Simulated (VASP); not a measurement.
Calculation: PBE GGA, VASP's PBE PAW potentials (set 64) (plane waves; VASP).

Input for VASP

POSCAR:
```
GaSb
1
    0.0000000000     3.0557170000     3.0557170000
    3.0557170000     0.0000000000     3.0557170000
    3.0557170000     3.0557170000     0.0000000000
Ga Sb
1 1
Direct
  0.0000000000   0.0000000000   0.0000000000
  0.7500000000   0.7500000000   0.7500000000
```

File KPOINTS:
```
Automatic mesh
0
Gamma
9 9 9
0 0 0
```

**INCAR**
```
LCHARG = .FALSE.
PREC = Accurate
GGA = PE   # PBE
LREAL = .FALSE.
ISMEAR = 0   # Gaussian
SYSTEM = GaSb
NELM = 100   # most electronic steps
LASPH = .TRUE.   # aspherical one-centre terms
ENCUT = 300   # plane-wave cut-off (eV)
ISIF = 2   # forces and stress, cell fixed
SIGMA = 0.1   # width (eV)
ALGO = Normal
LMAXMIX = 4
LWAVE = .FALSE.
EDIFF = 1E-6   # SCF stop (eV)
```

POTCAR, in this order: Ga_d Sb (PBE.64 set). Program: vasp_std.

Output

OSZICAR:
```
       N       E                     dE             d eps       ncg     rms          rms(c)
DAV:   1     0.627826723222E+02    0.62783E+02   -0.69604E+03   910   0.126E+03
DAV:   2    -0.329574554033E+01   -0.66078E+02   -0.64553E+02  1030   0.250E+02
DAV:   3    -0.733867687813E+01   -0.40429E+01   -0.40066E+01  1110   0.599E+01
DAV:   4    -0.740000652881E+01   -0.61330E-01   -0.61319E-01  1083   0.826E+00
DAV:   5    -0.740156730665E+01   -0.15608E-02   -0.15608E-02  1107   0.109E+00    0.320E+00
DAV:   6    -0.735872242658E+01    0.42845E-01   -0.69234E-02  1305   0.455E+00    0.194E+00
DAV:   7    -0.734600230484E+01    0.12720E-01   -0.43648E-02  1035   0.189E+00    0.339E-01
DAV:   8    -0.734690823937E+01   -0.90593E-03   -0.47542E-03  1119   0.951E-01    0.785E-02
DAV:   9    -0.734738398031E+01   -0.47574E-03   -0.74472E-04   993   0.239E-01    0.359E-02
DAV:  10    -0.734741156699E+01   -0.27587E-04   -0.40748E-05  1111   0.456E-02    0.962E-03
DAV:  11    -0.734743507987E+01   -0.23513E-04   -0.36196E-05   980   0.456E-02    0.409E-03
DAV:  12    -0.734743586105E+01   -0.78118E-06   -0.10925E-06   883   0.912E-03
   1 F= -.73474359E+01 E0= -.73473209E+01  d E =-.229915E-03
```

**OUTCAR**
```
------------------------ aborting loop because EDIFF is reached ----------------------------------------
  FORCE on cell =-STRESS in cart. coord.  units (eV):
  Direction    XX          YY          ZZ          XY          YZ          ZX
  --------------------------------------------------------------------------------------
  Total        0.8948684      0.8948684      0.8948684      0.0000000      0.0000000      0.0000000
  in kB       25.1246692     25.1246692     25.1246692      0.0000000      0.0000000      0.0000000
  external PRESSURE =      25.1246692 kB  Pullay stress =       0.0000000 kB
  volume of cell :       57.06
      direct lattice vectors                 reciprocal lattice vectors
     0.000000000  3.055717000  3.055717000    -0.163627718  0.163627718  0.163627718
     3.055717000  0.000000000  3.055717000     0.163627718 -0.163627718  0.163627718
     3.055717000  3.055717000  0.000000000     0.163627718  0.163627718 -0.163627718
  FREE ENERGIE OF THE ION-ELECTRON SYSTEM (eV)
  ---------------------------------------------------
  free  energy   TOTEN  =        -7.3474358610 eV

  energy  without entropy=       -7.3472059463  energy(sigma->0) =       -7.34732090
```
(Selected blocks of OUTCAR.)

### OUTCAR
```
 val. band max:        4.9616612117   @ k =   0.0000   0.0000   0.0000

 cond. band min:       5.3344844933   @ k =   0.4444   0.0000   0.0000


 Fermi energy:         4.9682617330

 k-point     1 :       0.0000    0.0000    0.0000
  band No.  band energies     occupation
      1     -10.1230      2.00000
      2     -10.1229      2.00000
      3     -10.1229      2.00000
      4     -10.0727      2.00000
      5     -10.0727      2.00000
      6      -6.5960      2.00000
      7       4.9032      1.64259
      8       4.9032      1.64259
      9       4.9032      1.64251
     10       4.9617      1.07437
     11       7.6783      0.00000
     12       7.6783      0.00000
     13       7.6783      0.00000

 k-point     2 :       0.1111    0.0000    0.0000
  band No.  band energies     occupation
      1     -10.1264      2.00000
      2     -10.1216      2.00000
      3     -10.1216      2.00000
      4     -10.0729      2.00000
      5     -10.0729      2.00000
      6      -6.4688      2.00000
      7       3.1324      2.00000
      8       4.6950      1.99989
      9       4.6950      1.99989
     10       5.9239      0.00000
     11       7.9629      0.00000
     12       7.9629      0.00000
     13       8.1842      0.00000

 k-point     3 :       0.2222    0.0000    0.0000
  band No.  band energies     occupation
      1     -10.1349      2.00000
      2     -10.1180      2.00000
      3     -10.1180      2.00000
      4     -10.0731      2.00000
      5     -10.0731      2.00000
      6      -6.1016      2.00000
      7       1.2990      2.00000
      8       4.2943      2.00000
      9       4.2943      2.00000
     10       5.7953      0.00000
     11       8.4557      0.00000
     12       8.4557      0.00000
     13       9.6837      0.00000

 k-point     4 :       0.3333    0.0000    0.0000
  band No.  band energies     occupation
      1     -10.1442      2.00000
      2     -10.1144      2.00000
      3     -10.1144      2.00000
...
```

At this cut-off the stress carries a Pulay error, which pulls relaxed volumes low. Unless said otherwise, spin-orbit coupling is left out, though it shifts the bands of the heavy elements here.

The structure comes from a computed database's GaSb entry; how it stands against other phases isn't given here. The cell was not relaxed at this level.

The band edges printed in OUTCAR don't give the gap. The 0.1 eV smearing about half fills band 10 at Γ (4.9617 eV), so it is listed as the valence band maximum, though it is the lowest conduction state. The top valence bands, 7 to 9, lie just below it at 4.9032 eV.
